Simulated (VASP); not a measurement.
Input for VASP

### INCAR
```
SYSTEM = V
PREC = Accurate
ENCUT = 400
EDIFF = 1E-6
NELM = 100
ALGO = Normal
LREAL = .FALSE.
LASPH = .TRUE.
ISMEAR = 1
SIGMA = 0.1
GGA = PE
LMAXMIX = 4
LWAVE = .FALSE.
LCHARG = .FALSE.
ISIF = 2
```

**KPOINTS**
```
Automatic mesh
0
Monkhorst-Pack
12 11 6
0 0 0
```

**POSCAR**
```
V
1
   -1.5453000000     1.5453000000     1.5453000000
    1.5453000000    -1.5453000000     1.5453000000
    1.5453000000     1.5453000000    -1.5453000000
V
1
Direct
  0.0000000000   0.0000000000   0.0000000000
```

POTCAR, in this order: V_sv (PBE.64 set). Program: vasp_std.

The resulting files:

standard output:
```
 POSCAR found type information on POSCAR V
 POSCAR found :  1 types and       1 ions
 Reading from existing POTCAR
 Reading from existing POTCAR
 LDA part: xc-table for (Slater+PW92), standard interpolation

 -----------------------------------------------------------------------------
|                                                                             |
|           W    W    AA    RRRRR   N    N  II  N    N   GGGG   !!!           |
|           W    W   A  A   R    R  NN   N  II  NN   N  G    G  !!!           |
|           W    W  A    A  R    R  N N  N  II  N N  N  G       !!!           |
|           W WW W  AAAAAA  RRRRR   N  N N  II  N  N N  G  GGG   !            |
|           WW  WW  A    A  R   R   N   NN  II  N   NN  G    G                |
|           W    W  A    A  R    R  N    N  II  N    N   GGGG   !!!           |
|                                                                             |
|     Your reciprocal lattice and k-lattice belong to different lattice       |
|     classes:                                                                |
|                                                                             |
|        The reciprocal lattice is face-centered cubic,                       |
|        whereas your k-lattice is triclinic.                                 |
|                                                                             |
|     Results are often still useful ...                                      |
|                                                                             |
 -----------------------------------------------------------------------------

 POSCAR, INCAR and KPOINTS ok, starting setup
 WAVECAR not read
 entering main loop
       N       E                     dE             d eps       ncg     rms          rms(c)
DAV:   1     0.704045983593E+02    0.70405E+02   -0.63987E+03  7644   0.117E+03
DAV:   2    -0.923335510530E+01   -0.79638E+02   -0.77966E+02  7860   0.328E+02
DAV:   3    -0.104815773659E+02   -0.12482E+01   -0.12276E+01  8164   0.478E+01
DAV:   4    -0.104902847715E+02   -0.87074E-02   -0.87125E-02  7714   0.399E+00
DAV:   5    -0.104903613552E+02   -0.76584E-04   -0.76583E-04  7946   0.393E-01    0.162E+01
DAV:   6    -0.896501248241E+01    0.15253E+01   -0.69230E+00  7644   0.377E+01    0.137E+00
DAV:   7    -0.894584732612E+01    0.19165E-01   -0.37095E-02  7678   0.323E+00    0.799E-01
DAV:   8    -0.893649753224E+01    0.93498E-02   -0.70430E-03  7826   0.133E+00    0.747E-02
DAV:   9    -0.893653977094E+01   -0.42239E-04   -0.19252E-04  7636   0.213E-01    0.328E-02
DAV:  10    -0.893654025240E+01   -0.48147E-06   -0.18117E-05  7726   0.642E-02    0.436E-03
DAV:  11    -0.893654045355E+01   -0.20115E-06   -0.86649E-07  3940   0.145E-02
   1 F= -.89365405E+01 E0= -.89365062E+01  d E =-.102723E-03
```

File OUTCAR:
```
------------------------ aborting loop because EDIFF is reached ----------------------------------------
  FORCE on cell =-STRESS in cart. coord.  units (eV):
  Direction    XX          YY          ZZ          XY          YZ          ZX
  --------------------------------------------------------------------------------------
  Total       -1.4296483     -1.4296483     -1.4296483      0.0000000      0.0000000     -0.0000000
  in kB     -155.1820131   -155.1820131   -155.1820131      0.0000000      0.0000000     -0.0000000
  external PRESSURE =    -155.1820131 kB  Pullay stress =       0.0000000 kB
  volume of cell :       14.76
      direct lattice vectors                 reciprocal lattice vectors
    -1.545300000  1.545300000  1.545300000     0.000000000  0.323561768  0.323561768
     1.545300000 -1.545300000  1.545300000     0.323561768  0.000000000  0.323561768
     1.545300000  1.545300000 -1.545300000     0.323561768  0.323561768  0.000000000
 POSITION                                       TOTAL-FORCE (eV/Angst)
 -----------------------------------------------------------------------------------
      0.00000      0.00000      0.00000        -0.000000      0.000000      0.000000
 -----------------------------------------------------------------------------------
    total drift:                                0.000000     -0.000000      0.000000
  FREE ENERGIE OF THE ION-ELECTRON SYSTEM (eV)
  ---------------------------------------------------
  free  energy   TOTEN  =        -8.9365404535 eV

  energy  without entropy=       -8.9364377310  energy(sigma->0) =       -8.93650621
```
(Selected blocks of OUTCAR.)

Q: Read the log: what went wrong, and how is it fixed?

A: The cause: the mesh has unequal divisions along equivalent axes and breaks the lattice's symmetry. The run ends without an error. Against the sound run, the energy per atom (σ→0) falls by 0.012 eV/atom; the pressure decreases by 0.20 GPa. To mend it, correct KPOINTS.
### KPOINTS
```
Automatic mesh
0
Gamma
12 12 12
0 0 0
```
The mended run (PBE GGA, plane waves, VASP's PBE PAW potentials (set 64)) converges, and its OSZICAR ends with
```
   1 F= -.89245913E+01 E0= -.89247029E+01  d E =0.334628E-03
```

The compound is V in the bcc structure. The cell was not relaxed at this level. The run is not spin-polarised, so no magnetic state was tried.
